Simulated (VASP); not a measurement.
Given:

```xyz
6
Lattice="4.1568 0.0000 0.0000 0.0000 4.1568 0.0000 0.0000 0.0000 2.6655" Properties=species:S:1:pos:R:3 pbc="T T T"
Si     0.0000     0.0000     0.0000
Si     2.0784     2.0784     1.3328
O      1.2694     1.2694     0.0000
O      3.3478     0.8090     1.3328
O      0.8090     3.3478     1.3328
O      2.8874     2.8874     0.0000
```

These are LDA (Ceperley-Alder, Perdew-Zunger), VASP's LDA PAW potentials (set 64) (plane waves; VASP) values and carry that method's errors. Settings: 600 eV cut-off, 8×8×12 Γ-centred mesh, Gaussian smearing of 0.050 eV, potentials Si O.

Each row applies one change to this cell, which was relaxed at other settings and keeps the small stress of the first row; at a fixed cut-off the stress holds a Pulay part, so it need not integrate to ΔE exactly. Stress is in GPa, positive when the cell is compressed; gaps are those on the k-mesh, and 0.00 means metallic.

| change | ΔE (meV/atom) | σxx | σyy | σzz | largest shear component, with its sign (GPa) | largest force (eV/Å) | gap (eV) |
|---|---|---|---|---|---|---|---|
| none | 0.0 | -0.43 | -0.43 | -0.11 | 0.00 | 0.011 | 5.76 |
| atom 6 (O) moved by 0.020 Å along z | 0.7 | -0.39 | -0.39 | -0.09 | -0.22 | 0.407 | 5.76 |
| atom 6 (O) moved by -0.020 Å along z | 0.7 | -0.39 | -0.39 | -0.09 | 0.22 | 0.407 | 5.76 |
| atom 6 (O) moved by 0.040 Å along z | 2.7 | -0.28 | -0.28 | -0.01 | -0.45 | 0.816 | 5.76 |
| atom 6 (O) moved by -0.040 Å along z | 2.7 | -0.28 | -0.28 | -0.01 | 0.45 | 0.816 | 5.76 |
| atom 6 (O) moved by 0.070 Å along z | 8.3 | 0.05 | 0.05 | 0.20 | -0.79 | 1.435 | 5.75 |
| atom 6 (O) moved by -0.070 Å along z | 8.3 | 0.05 | 0.05 | 0.20 | 0.79 | 1.435 | 5.75 |
| atom 6 (O) moved by 0.100 Å along z | 17.0 | 0.55 | 0.55 | 0.52 | -1.16 | 2.067 | 5.73 |
| atom 6 (O) moved by -0.100 Å along z | 17.0 | 0.55 | 0.55 | 0.52 | 1.16 | 2.067 | 5.73 |
| atom 6 (O) moved by 0.140 Å along z | 33.3 | 1.50 | 1.50 | 1.12 | -1.69 | 2.939 | 5.70 |
| atom 6 (O) moved by -0.140 Å along z | 33.3 | 1.51 | 1.51 | 1.12 | 1.69 | 2.939 | 5.70 |
| atom 6 (O) moved by 0.180 Å along z | 55.2 | 2.79 | 2.79 | 1.91 | -2.28 | 3.856 | 5.65 |
| atom 6 (O) moved by -0.180 Å along z | 55.2 | 2.79 | 2.79 | 1.91 | 2.28 | 3.856 | 5.65 |

Failed runs are left out, and for metals the shear rows, which the mesh's noise covers.

The compound is SiO2 in the rutile structure, stishovite, a high-pressure form.
